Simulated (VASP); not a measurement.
Given:

```
CELL_PARAMETERS angstrom
      0.00000     3.15034     3.15034
      3.15034     0.00000     3.15034
      3.15034     3.15034     0.00000
ATOMIC_POSITIONS crystal
  Sr 0.00000 0.00000 0.00000
  Se 0.50000 0.50000 0.50000
```

These are PBE GGA, VASP's PBE PAW potentials (set 64) (plane waves; VASP) values and carry that method's errors. Numerical set-up: 480 eV cut-off, 8×8×8 Γ-centred mesh, Gaussian smearing of 0.050 eV, potentials Sr_sv Se.

Energy and stress use the plane-wave basis of the starting cell.

### Question
The ions, cell shape and volume at an external pressure of 1.0 GPa are relaxed. What does this cell relax into?

### Answer

```
CELL_PARAMETERS angstrom
      0.00000     3.12686     3.12686
      3.12686     0.00000     3.12686
      3.12686     3.12686     0.00000
ATOMIC_POSITIONS crystal
  Sr 0.00000 0.00000 0.00000
  Se 0.50000 0.50000 0.50000
```
Space group Fm-3m (225), at a tolerance of 0.03 Å.

### Question
How do energy and volume change from the first to the last step?

### Answer
The energy (σ→0) changes by +2.2 meV/atom and the volume by -2.2 %, in 3 ionic steps.

The compound is SrSe in the rock salt structure. This run relaxes it under an external pressure of 1 GPa. Symmetry was kept, so distortions that lower it aren't found.
